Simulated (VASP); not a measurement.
VASP runs on TiO2 (space group Pbca) share one base input (PBEsol GGA, plane waves, VASP's PBE PAW potentials (set 64)) and change the settings named in each case.

POSCAR:
```
TiO2
1.0
  5.2402590000   0.0000000000   0.0000000000
  0.0000000000   9.3569370000   0.0000000000
  0.0000000000   0.0000000000   5.5557460000
Ti O
8 16
direct
  0.1379100000   0.3710300000   0.4025800000
  0.8620900000   0.6289700000   0.5974200000
  0.3620900000   0.6289700000   0.9025800000
  0.6379100000   0.3710300000   0.0974200000
  0.6379100000   0.1289700000   0.5974200000
  0.3620900000   0.8710300000   0.4025800000
  0.8620900000   0.8710300000   0.0974200000
  0.1379100000   0.1289700000   0.9025800000
  0.4647100000   0.2697100000   0.3899900000
  0.5352900000   0.7302900000   0.6100100000
  0.0352900000   0.7302900000   0.8899900000
  0.9647100000   0.2697100000   0.1100100000
  0.9647100000   0.2302900000   0.6100100000
  0.0352900000   0.7697100000   0.3899900000
  0.5352900000   0.7697100000   0.1100100000
  0.4647100000   0.2302900000   0.8899900000
  0.8166300000   0.0104800000   0.8511900000
  0.1833700000   0.9895200000   0.1488100000
  0.6833700000   0.9895200000   0.3511900000
  0.3166300000   0.0104800000   0.6488100000
  0.3166300000   0.4895200000   0.1488100000
  0.6833700000   0.5104800000   0.8511900000
  0.1833700000   0.5104800000   0.6488100000
  0.8166300000   0.4895200000   0.3511900000
```

KPOINTS:
```
Automatic mesh
0
gamma
  4 3 4
0.5 0.5 0.5
```

INCAR:
```
SIGMA=0.01   ! width (eV)
LREAL=Auto
LWAVE=F
ISIF=2   ! forces and stress, cell fixed
LCHARG=F
LASPH=T
SYSTEM=TiO2
GGA=PS
LMAXMIX=4
NELM=100   ! most electronic steps
ISMEAR=0   ! Gaussian
PREC=Accurate
ENCUT=400   ! plane-wave cut-off (eV)
ALGO=Normal   ! blocked Davidson
EDIFF=1E-6
```

POTCAR, in this order: Ti_sv O (PBE.64 set). Program: vasp_std.

```json
[
 {"change": "base run", "E(σ→0) (eV/atom)": "-9.3423", "pressure (GPa)": "-19.19", "largest force (eV/Å)": "0.375"},
 {"change": "KPOINTS 7×4×7 Γ-centred mesh shifted by (0.5, 0.5, 0.5)", "E(σ→0) (eV/atom)": "-9.3423", "pressure (GPa)": "-19.19", "largest force (eV/Å)": "0.376"},
 {"change": "LDAU = .TRUE., LDAUJ = 0 0, LDAUL = 2 -1, LDAUTYPE = 2, LDAUU = 3.0 0", "E(σ→0) (eV/atom)": "-8.6711", "pressure (GPa)": "[?]", "largest force (eV/Å)": "[?]"},
 {"change": "KPOINTS 2×1×2 Γ-centred mesh", "E(σ→0) (eV/atom)": "-9.3381", "pressure (GPa)": "-19.20", "largest force (eV/Å)": "0.416"},
 {"change": "NBANDS = 104", "E(σ→0) (eV/atom)": "-9.3423", "pressure (GPa)": "-19.19", "largest force (eV/Å)": "0.375"},
 {"change": "ISYM = 0", "E(σ→0) (eV/atom)": "-9.3423", "pressure (GPa)": "-19.18", "largest force (eV/Å)": "0.376"},
 {"change": "ENCUT = 280", "E(σ→0) (eV/atom)": "-9.4183", "pressure (GPa)": "-74.95", "largest force (eV/Å)": "0.415"}
]
```

Question: Complete the blanks.

Answer: 
- LDAU = .TRUE., LDAUJ = 0 0, LDAUL = 2 -1, LDAUTYPE = 2, LDAUU = 3.0 0, pressure (GPa): -14.29
- LDAU = .TRUE., LDAUJ = 0 0, LDAUL = 2 -1, LDAUTYPE = 2, LDAUU = 3.0 0, largest force (eV/Å): 0.284

Energies of different potentials or functionals have different zeros. The pressures include Pulay stress from the finite plane-wave basis: it dominates at 280 eV and is still present at 400 eV, so they are not the true pressures of this cell.

Left out are runs that ran out of time, are held back, or changed the cell or the kind of run, fixed moments of cells without a moment, rows past the twelfth, gaps on odd meshes, pressures of charged cells and columns that move by less than the noise.

The structure comes from a computed database's TiO2 entry, the brookite phase. The cell was not relaxed at this level, forces remain on its atoms, its lattice was scaled by up to 2.5 %.
